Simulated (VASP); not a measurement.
OSZICAR of a VASP run on PbI$_{2}$ (1T layered):

**OSZICAR**
```
       N       E                     dE             d eps       ncg     rms          rms(c)
DAV:   1     0.225570993847E+03    0.22557E+03   -0.11111E+04   864   0.124E+03
DAV:   2     0.110677669849E+02   -0.21450E+03   -0.20833E+03  1060   0.309E+02
DAV:   3    -0.821673368701E+01   -0.19285E+02   -0.18957E+02  1078   0.102E+02
DAV:   4    -0.884289912640E+01   -0.62617E+00   -0.62566E+00  1174   0.243E+01
DAV:   5    -0.885240285977E+01   -0.95037E-02   -0.95030E-02  1056   0.253E+00    0.314E+00
DAV:   6    -0.862538142587E+01    0.22702E+00   -0.57492E-01  1076   0.524E+00    0.213E+00
DAV:   7    -0.861781717896E+01    0.75642E-02   -0.21565E-01  1044   0.237E+00    0.111E+00
DAV:   8    -0.862094050174E+01   -0.31233E-02   -0.27350E-02   908   0.157E+00    0.219E-01
DAV:   9    -0.862086893606E+01    0.71566E-04   -0.43640E-03   938   0.528E-01    0.946E-02
DAV:  10    -0.862103197024E+01   -0.16303E-03   -0.51218E-04   936   0.183E-01    0.336E-02
DAV:  11    -0.862106399200E+01   -0.32022E-04   -0.74842E-05   948   0.518E-02    0.140E-02
DAV:  12    -0.862106399837E+01   -0.63733E-08   -0.15750E-05  1030   0.236E-02    0.564E-03
DAV:  13    -0.862106422227E+01   -0.22390E-06   -0.15032E-06   950   0.676E-03    0.345E-03
DAV:  14    -0.862106419011E+01    0.32162E-07   -0.38082E-07   796   0.400E-03
   1 F= -.86210642E+01 E0= -.86210642E+01  d E =-.107798E-16
```

Q: Which electronic solver shows in the log?

A: It is blocked Davidson (ALGO = Normal, or the opening steps of other solvers). The INCAR had ALGO = Normal.

Q: Can the final energy be trusted as converged?

A: The run converged. It stopped with EDIFF = 1E-7, NELM = 100 (PBE GGA, plane waves, VASP's PBE PAW potentials (set 64)). Without a dispersion term in the relaxation, distances and binding between the weakly bound layers, chains or molecules are unreliable, and so is what depends on them.

The compound is PbI2 in the 1T layered structure. It was relaxed first, which changed the volume by +16 %.
